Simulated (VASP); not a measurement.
Given:

```
CELL_PARAMETERS angstrom
      0.00000     2.61968     2.61968
      2.61968     0.00000     2.61968
      2.61968     2.61968     0.00000
ATOMIC_POSITIONS crystal
  Ge 0.00000 0.00000 0.00000
  Ge 0.25000 0.25000 0.25000
```

Computed with r2SCAN meta-GGA, VASP's PBE PAW potentials (set 64) (plane waves; VASP 6.6.1). Settings: 480 eV cut-off, 8×8×8 Γ-centred mesh, Gaussian smearing of 0.050 eV, potentials Ge_d.

Problem. The ions, cell shape and volume at an external pressure of 30.0 GPa are relaxed. What does this cell relax into?

Solution. 
```
CELL_PARAMETERS angstrom
      0.00000     2.61844     2.61844
      2.61844     0.00000     2.61844
      2.61844     2.61844     0.00000
ATOMIC_POSITIONS crystal
  Ge 0.00000 0.00000 0.00000
  Ge 0.25000 0.25000 0.25000
```
Space group Fd-3m (227), at a tolerance of 0.03 Å.

Problem. How do energy and volume change from the first to the last step?

Solution. The energy (σ→0) changes by +4.8 meV/atom and the volume by -0.1 %, in 3 ionic steps.

The compound is Ge in the diamond structure. This run relaxes it under an external pressure of 30 GPa. The starting cell was already compressed to about 29.7 GPa, so the small changes are a last adjustment and not the full effect of the pressure. Real germanium leaves the diamond structure for denser metallic phases well below 30 GPa, so this is a hypothetical compressed state. Symmetry was kept, so distortions that lower it aren't found.
